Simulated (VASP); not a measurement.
Computed with AM05 GGA, VASP's PBE PAW potentials (set 64) (plane waves; VASP 6.6.1).

The input files of a VASP run:

KPOINTS:
```
Automatic mesh
0
Gamma
8 8 8
0 0 0
```

**INCAR**
```
LWAVE = .False.
LMAXMIX = 4   ! l cut-off of mixed one-centre charges
EDIFF = 1E-7   ! SCF stop (eV)
ALGO = Normal   ! blocked Davidson
ISIF = 2
ISMEAR = 0   ! Gaussian
LASPH = .True.
SYSTEM = Sr
NELM = 100   ! most electronic steps
LCHARG = .False.
GGA = AM
LREAL = .False.   ! projection in real space or not
PREC = Accurate
ENCUT = 520   ! plane-wave cut-off (eV)
SIGMA = 0.05   ! width (eV)
```

File POSCAR:
```
Sr
1
    0.0000000000     2.9246996891     2.9246996891
    2.9246996891     0.0000000000     2.9246996891
    2.9246996891     2.9246996891     0.0000000000
Sr
1
Direct
  0.0000000000   0.0000000000   0.0000000000
```

POTCAR, in this order: Sr_sv (PBE.64 set). Program: vasp_std.

Output of the run:

### OUTCAR
```
 ion  position               nearest neighbor table
   1  0.000  0.000  0.000-
  LATTYP: Found a face centered cubic cell.
 ALAT       =     5.8493993782
 Subroutine PRICEL returns:
 Original cell was already a primitive cell.
 Subroutine GETGRP returns: Found 48 space group operations
The static configuration has the point symmetry O_h .
The dynamic configuration has the point symmetry O_h .
 Subroutine INISYM returns: Found 48 space group operations
 Subroutine IBZKPT returns following result:
 Found     29 irreducible k-points:

 Following reciprocal coordinates:
            Coordinates               Weight
  0.000000  0.000000  0.000000      1.000000
  0.125000  0.000000  0.000000      8.000000
  0.250000  0.000000  0.000000      8.000000
  0.375000  0.000000  0.000000      8.000000
  0.500000  0.000000  0.000000      4.000000
  0.125000  0.125000  0.000000      6.000000
  0.250000  0.125000  0.000000     24.000000
  0.375000  0.125000  0.000000     24.000000
  0.500000  0.125000  0.000000     24.000000
 -0.375000  0.125000  0.000000     24.000000
 -0.250000  0.125000  0.000000     24.000000
 -0.125000  0.125000  0.000000     12.000000
  0.250000  0.250000  0.000000      6.000000
  0.375000  0.250000  0.000000     24.000000
  0.500000  0.250000  0.000000     24.000000
 -0.375000  0.250000  0.000000     24.000000
 -0.250000  0.250000  0.000000     12.000000
  0.375000  0.375000  0.000000      6.000000
  0.500000  0.375000  0.000000     24.000000
 -0.375000  0.375000  0.000000     12.000000
  0.500000  0.500000  0.000000      3.000000
  0.375000  0.250000  0.125000     24.000000
  0.500000  0.250000  0.125000     48.000000
 -0.375000  0.250000  0.125000     24.000000
  0.500000  0.375000  0.125000     24.000000
 -0.375000  0.375000  0.125000     48.000000
 -0.250000  0.375000  0.125000     24.000000
 -0.375000  0.500000  0.125000     12.000000
 -0.250000  0.500000  0.250000      6.000000
   k-points           NKPTS =     29   k-points in BZ     NKDIM =     29   number of bands    NBANDS=      9
   number of dos      NEDOS =    301   number of ions     NIONS =      1
   total plane-waves  NPLWV =  32768
   dimension x,y,z NGX =    32 NGY =   32 NGZ =   32
   dimension x,y,z NGXF=    64 NGYF=   64 NGZF=   64
   ions per type =               1
   PREC   = accura    normal or accurate (medium, high low for compatibility)
   ISTART =      0    job   : 0-new  1-cont  2-samecut
   ICHARG =      2    charge: 1-file 2-atom 10-const
   ISPIN  =      1    spin polarized calculation?
   LNONCOLLINEAR =      F non collinear calculations
   LSORBIT =      F    spin-orbit coupling
   INIWAV =      1    electr: 0-lowe 1-rand  2-diag
   ENCUT  =  520.0 eV  38.22 Ry    6.18 a.u.   7.69  7.69  7.69*2*pi/ulx,y,z
   NELM   =    100;   NELMIN=  2; NELMDL= -5     # of ELM steps
   EDIFF  = 0.1E-06   stopping-criterion for ELM
   LREAL  =      F    real-space projection
   NLSPLINE    = F    spline interpolate recip. space projectors
   LMAXMIX     =    4 max onsite mixed and CHGCAR
   VOSKOWN=      0    Vosko Wilk Nusair interpolation
   EDIFFG = 0.1E-05   stopping-criterion for IOM
   NSW    =      0    number of steps for IOM
   NBLOCK =      1;   KBLOCK =      1    inner block; outer block
   IBRION =     -1    ionic relax: 0-MD 1-quasi-New 2-CG
   NFREE  =      0    steps in history (QN), initial steepest desc. (CG)
   ISIF   =      2    stress and relaxation
   ISYM   =      2    0-nonsym 1-usesym 2-fastsym
   TEIN   =    0.0    initial temperature
   TEBEG  =    0.0;   TEEND  =   0.0 temperature during run
   SMASS  =  -3.00    Nose mass-parameter (am)
   PSTRESS=    0.0 pullay stress
...
```

**OSZICAR**
```
       N       E                     dE             d eps       ncg     rms          rms(c)
DAV:   1     0.365683854903E+02    0.36568E+02   -0.49590E+03   522   0.965E+02
DAV:   2    -0.974704839683E-01   -0.36666E+02   -0.36252E+02   573   0.162E+02
DAV:   3    -0.163565070966E+01   -0.15382E+01   -0.15300E+01   779   0.281E+01
DAV:   4    -0.169393180637E+01   -0.58281E-01   -0.58249E-01   747   0.468E+00
DAV:   5    -0.169457501255E+01   -0.64321E-03   -0.64312E-03   775   0.423E-01    0.126E+01
DAV:   6    -0.168810727372E+01    0.64677E-02   -0.72133E-03   635   0.114E+00    0.709E+00
DAV:   7    -0.168397314741E+01    0.41341E-02   -0.13592E-02   609   0.147E+00    0.283E-01
DAV:   8    -0.168396505807E+01    0.80893E-05   -0.17745E-03   776   0.247E-01    0.128E-01
DAV:   9    -0.168398100353E+01   -0.15945E-04   -0.27249E-05   718   0.499E-02    0.390E-02
DAV:  10    -0.168399180222E+01   -0.10799E-04   -0.12599E-05   696   0.444E-02    0.166E-02
DAV:  11    -0.168399120553E+01    0.59669E-06   -0.56136E-07   712   0.739E-03    0.498E-03
DAV:  12    -0.168399092632E+01    0.27921E-06   -0.83961E-08   492   0.296E-03    0.974E-04
DAV:  13    -0.168399094869E+01   -0.22364E-07   -0.77888E-09   313   0.885E-04
   1 F= -.16839909E+01 E0= -.16835387E+01  d E =-.904422E-03
```

OUTCAR:
```
------------------------ aborting loop because EDIFF is reached ----------------------------------------
  FORCE on cell =-STRESS in cart. coord.  units (eV):
  Direction    XX          YY          ZZ          XY          YZ          ZX
  --------------------------------------------------------------------------------------
  Total        0.2528142      0.2528142      0.2528142      0.0000000     -0.0000000      0.0000000
  in kB        8.0953977      8.0953977      8.0953977      0.0000000     -0.0000000      0.0000000
  external PRESSURE =       8.0953977 kB  Pullay stress =       0.0000000 kB
  volume of cell :       50.03
      direct lattice vectors                 reciprocal lattice vectors
     0.000000000  2.924699689  2.924699689    -0.170957723  0.170957723  0.170957723
     2.924699689  0.000000000  2.924699689     0.170957723 -0.170957723  0.170957723
     2.924699689  2.924699689  0.000000000     0.170957723  0.170957723 -0.170957723
 POSITION                                       TOTAL-FORCE (eV/Angst)
 -----------------------------------------------------------------------------------
      0.00000      0.00000      0.00000         0.000000     -0.000000     -0.000000
 -----------------------------------------------------------------------------------
    total drift:                                0.000000      0.000000      0.000000
  FREE ENERGIE OF THE ION-ELECTRON SYSTEM (eV)
  ---------------------------------------------------
  free  energy   TOTEN  =        -1.6839909487 eV

  energy  without entropy=       -1.6830865264  energy(sigma->0) =       -1.68353874
```
(Selected blocks of OUTCAR.)

OUTCAR:
```
 val. band max:        1.8838321132   @ k =  -0.2500   0.5000   0.2500

 cond. band min:       1.9378117955   @ k =  -0.3750   0.2500   0.1250


 Fermi energy:         1.8926039490

 k-point     1 :       0.0000    0.0000    0.0000
  band No.  band energies     occupation
      1     -34.4915      2.00000
      2     -16.3843      2.00000
      3     -16.3843      2.00000
      4     -16.3843      2.00000
      5      -1.9227      2.00000
      6       4.3346      0.00000
      7       4.3346      0.00000
      8       4.3346      0.00000
      9       5.9741      0.00000

 k-point     2 :       0.1250    0.0000    0.0000
  band No.  band energies     occupation
      1     -34.4883      2.00000
      2     -16.4260      2.00000
      3     -16.3898      2.00000
      4     -16.3898      2.00000
      5      -1.6497      2.00000
      6       3.9335      0.00000
      7       4.4532      0.00000
      8       4.4532      0.00000
      9       5.8204      0.00000

 k-point     3 :       0.2500    0.0000    0.0000
  band No.  band energies     occupation
      1     -34.4806      2.00000
      2     -16.5244      2.00000
      3     -16.4028      2.00000
      4     -16.4028      2.00000
      5      -0.9012      2.00000
      6       3.1742      0.00000
      7       4.5021      0.00000
      8       4.5021      0.00000
      9       5.9062      0.00000

 k-point     4 :       0.3750    0.0000    0.0000
  band No.  band energies     occupation
      1     -34.4728      2.00000
      2     -16.6202      2.00000
      3     -16.4158      2.00000
      4     -16.4158      2.00000
      5       0.0864      2.00000
      6       2.4681      0.00000
      7       4.2757      0.00000
      8       4.2757      0.00000
      9       6.6248      0.00000

 k-point     5 :       0.5000    0.0000    0.0000
  band No.  band energies     occupation
      1     -34.4696      2.00000
      2     -16.6591      2.00000
      3     -16.4212      2.00000
...
```

The crystal is Sr in the fcc structure, a metal: the small gap between the printed band edges comes from sampling the bands only on the 8×8×8 mesh. This cell is one point of a volume scan, at 0.94 of the reference volume.
